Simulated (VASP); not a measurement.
A convergence study with VASP on BN (wurtzite): one setting is varied, all else stays as given below, so the limit is that of these other settings.

```xyz
4
Lattice="1.2750 -2.2084 0.0000 1.2750 2.2084 0.0000 0.0000 0.0000 4.2200" Properties=species:S:1:pos:R:3 pbc="T T T"
B      1.2750    -0.7361     2.1100
B      1.2750     0.7361     0.0000
N      1.2750    -0.7361     3.6925
N      1.2750     0.7361     1.5825
```

Method: PBE GGA, VASP's PBE PAW potentials (set 64) (plane waves; VASP). The tightest run used: 700 eV cut-off, 18×18×10 Γ-centred mesh, Gaussian smearing of 0.010 eV, potentials B N.

Question: The settings run are 4×4×2 mesh; 6×6×3 mesh; 8×8×4 mesh; 10×10×5 mesh; 12×12×7 mesh; 14×14×8 mesh; 16×16×9 mesh; 18×18×10 mesh. From which on does the mean ε∞ stay within 0.1  of the tightest run?

Answer: From 6×6×3 mesh on: it is off by 0.07 there and by no more than 0.1 in any finer run, while 4×4×2 mesh is off by 0.33.
```tsv
setting	mean ε∞	highest Γ mode (cm⁻¹)	irreducible k-points	difference judged ()
4×4×2 mesh	4.95	1112.1	8	0.33
6×6×3 mesh	4.69	1114.0	14	0.07
8×8×4 mesh	4.63	1111.0	30	0.01
10×10×5 mesh	4.62	1113.1	42	0.00
12×12×7 mesh	4.62	1113.3	76	0.00
14×14×8 mesh	4.62	1112.0	120	0.00
16×16×9 mesh	4.62	1113.1	150	0.00
18×18×10 mesh	4.62	1112.3	222	0.00
```

The compound is BN in the wurtzite structure, a metastable high-pressure form. The cell was not relaxed at this level. The Γ modes leave out LO–TO splitting, so the true longitudinal optical modes lie higher than the highest mode listed.
